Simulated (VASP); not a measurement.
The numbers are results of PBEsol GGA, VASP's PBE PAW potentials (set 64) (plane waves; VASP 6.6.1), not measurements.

Input for VASP

### INCAR
```
# general
SYSTEM              = C
PREC                = Accurate
ENCUT               = 620
LREAL               = .FALSE.
LASPH               = .TRUE.

# electronic loop
EDIFF               = 1E-6
NELM                = 100
ALGO                = Normal

# smearing
ISMEAR              = 0
SIGMA               = 0.05

# functional
GGA                 = PS

# ions
IBRION              = 2
NSW                 = 30
ISIF                = 3
EDIFFG              = -0.01

# output
LWAVE               = .FALSE.
LCHARG              = .FALSE.

# other
LATTICE_CONSTRAINTS = .FALSE. .FALSE. .TRUE.
```

**POSCAR**
```
C
1.0
  2.4900124090   0.0000000000   0.0000000000
  0.0000000000   2.4900124090   0.0000000000
  0.0000000000   0.0000000000   3.5846993912
C
4
direct
  0.0000000000   0.0000000000   0.0000000000
  0.5000000000   0.0000000000   0.2500000000
  0.5000000000   0.5000000000   0.5000000000
  0.0000000000   0.5000000000   0.7500000000
```

### KPOINTS
```
Automatic mesh
0
Gamma
9 9 6
0 0 0
```

POTCAR, in this order: C (PBE.64 set). Program: vasp_std.

Output of the run:

### OUTCAR
```
 ion  position               nearest neighbor table
   1  0.000  0.000  0.000-   2 1.53   4 1.53   4 1.53   2 1.53
   2  0.500  0.000  0.250-   1 1.53   3 1.53   3 1.53   1 1.53
   3  0.500  0.500  0.500-   2 1.53   4 1.53   2 1.53   4 1.53
   4  0.000  0.500  0.750-   1 1.53   3 1.53   1 1.53   3 1.53
  LATTYP: Found a simple tetragonal cell.
 ALAT       =     2.4900124090
 C/A-ratio  =     1.4396311353
 Subroutine PRICEL returns following result:
  LATTYP: Found a body centered tetragonal cell.
 ALAT       =     2.4900124090
 C/A-ratio  =     1.4396311353
 Subroutine GETGRP returns: Found 16 space group operations
The static configuration has the point symmetry D_2d.
 The point group associated with its full space group is D_4h.
The dynamic configuration has the point symmetry D_2d.
 Subroutine INISYM returns: Found 16 space group operations
 Subroutine IBZKPT returns following result:
 Found     60 irreducible k-points:

 Following reciprocal coordinates:
            Coordinates               Weight
  0.000000  0.000000  0.000000      1.000000
  0.111111  0.000000  0.000000      4.000000
  0.222222  0.000000  0.000000      4.000000
  0.333333  0.000000  0.000000      4.000000
  0.444444  0.000000  0.000000      4.000000
  0.111111  0.111111  0.000000      4.000000
  0.222222  0.111111  0.000000      8.000000
  0.333333  0.111111  0.000000      8.000000
  0.444444  0.111111  0.000000      8.000000
  0.222222  0.222222  0.000000      4.000000
  0.333333  0.222222  0.000000      8.000000
  0.444444  0.222222  0.000000      8.000000
  0.333333  0.333333  0.000000      4.000000
  0.444444  0.333333  0.000000      8.000000
  0.444444  0.444444  0.000000      4.000000
  0.000000  0.000000  0.166667      2.000000
  0.111111  0.000000  0.166667      8.000000
  0.222222  0.000000  0.166667      8.000000
...
```

OSZICAR:
```
       N       E                     dE             d eps       ncg     rms          rms(c)
DAV:   1     0.380081745224E+02    0.38008E+02   -0.99383E+03  1440   0.152E+03
DAV:   2    -0.371757650559E+02   -0.75184E+02   -0.70211E+02  2072   0.232E+02
DAV:   3    -0.398751426485E+02   -0.26994E+01   -0.26787E+01  1896   0.413E+01
DAV:   4    -0.398970628268E+02   -0.21920E-01   -0.21894E-01  1724   0.426E+00
DAV:   5    -0.398974151975E+02   -0.35237E-03   -0.35226E-03  1832   0.490E-01    0.807E+00
DAV:   6    -0.388547595531E+02    0.10427E+01   -0.68535E-01  1584   0.660E+00    0.476E+00
DAV:   7    -0.384921109975E+02    0.36265E+00   -0.78337E-01  1624   0.722E+00    0.994E-01
DAV:   8    -0.384928378855E+02   -0.72689E-03   -0.13797E-02  1776   0.101E+00    0.356E-02
DAV:   9    -0.384928739532E+02   -0.36068E-04   -0.98997E-05  1708   0.101E-01    0.232E-02
DAV:  10    -0.384928906204E+02   -0.16667E-04   -0.11753E-05  1748   0.362E-02    0.293E-03
DAV:  11    -0.384928903045E+02    0.31591E-06   -0.41112E-07  1256   0.550E-03
   1 F= -.38492890E+02 E0= -.38492890E+02  d E =-.384929E+02
       N       E                     dE             d eps       ncg     rms          rms(c)
DAV:   1    -0.384943906920E+02   -0.15001E-02   -0.20387E-01  1580   0.472E+00    0.259E-01
DAV:   2    -0.384938908170E+02    0.49988E-03   -0.36775E-03  1736   0.567E-01    0.154E-01
DAV:   3    -0.384935611128E+02    0.32970E-03   -0.67482E-04  1648   0.213E-01    0.234E-02
DAV:   4    -0.384935608961E+02    0.21674E-06   -0.99318E-06  1760   0.288E-02
   2 F= -.38493561E+02 E0= -.38493561E+02  d E =-.670592E-03
       N       E                     dE             d eps       ncg     rms          rms(c)
DAV:   1    -0.384957827523E+02   -0.22216E-02   -0.44031E-02  1560   0.218E+00    0.121E-01
DAV:   2    -0.384956715326E+02    0.11122E-03   -0.79453E-04  1760   0.262E-01    0.719E-02
DAV:   3    -0.384955967842E+02    0.74748E-04   -0.14978E-04  1652   0.100E-01    0.110E-02
DAV:   4    -0.384955964088E+02    0.37537E-06   -0.20585E-06  1520   0.135E-02
   3 F= -.38495596E+02 E0= -.38495596E+02  d E =-.270610E-02
```

**OUTCAR**
```
------------------------ aborting loop because EDIFF is reached ----------------------------------------
  FORCE on cell =-STRESS in cart. coord.  units (eV):
  Direction    XX          YY          ZZ          XY          YZ          ZX
  --------------------------------------------------------------------------------------
  Total        1.5668869      1.5668869     -0.0067734      0.0000000      0.0000000      0.0000000
  in kB      113.6219526    113.6219526     -0.4911689      0.0000000      0.0000000      0.0000000
  external PRESSURE =      75.5842454 kB  Pullay stress =       0.0000000 kB
  volume of cell :       22.09
      direct lattice vectors                 reciprocal lattice vectors
     2.490012409  0.000000000  0.000000000     0.401604424  0.000000000  0.000000000
     0.000000000  2.490012409  0.000000000     0.000000000  0.401604424  0.000000000
     0.000000000  0.000000000  3.563550818     0.000000000  0.000000000  0.280618981
 POSITION                                       TOTAL-FORCE (eV/Angst)
 -----------------------------------------------------------------------------------
      0.00000      0.00000      0.00000        -0.000000     -0.000000      0.000000
      1.24501      0.00000      0.89089        -0.000000      0.000000      0.000000
      1.24501      1.24501      1.78178         0.000000     -0.000000     -0.000000
      0.00000      1.24501      2.67266         0.000000      0.000000     -0.000000
 -----------------------------------------------------------------------------------
    total drift:                                0.000000      0.000000      0.000000
  FREE ENERGIE OF THE ION-ELECTRON SYSTEM (eV)
  ---------------------------------------------------
  free  energy   TOTEN  =       -38.4955964088 eV

  energy  without entropy=      -38.4955964088  energy(sigma->0) =      -38.49559641

 reached required accuracy - stopping structural energy minimisation
```
(Selected blocks of OUTCAR.)

File CONTCAR:
```
C
   1.00000000000000
     2.4900124090000002    0.0000000000000000    0.0000000000000000
     0.0000000000000000    2.4900124090000002    0.0000000000000000
     0.0000000000000000    0.0000000000000000    3.5635508180271094
  C
     4
Direct
     0.0000000000000000    0.0000000000000000    0.0000000000000000
     0.5000000000000000    0.0000000000000000    0.2500000000000000
     0.5000000000000000    0.5000000000000000    0.5000000000000000
     0.0000000000000000    0.5000000000000000    0.7500000000000000
```

The compound is C in the diamond structure. This cell is a film held at an in-plane strain of -1 % and -1 %. Symmetry was kept, so distortions that lower it aren't found.
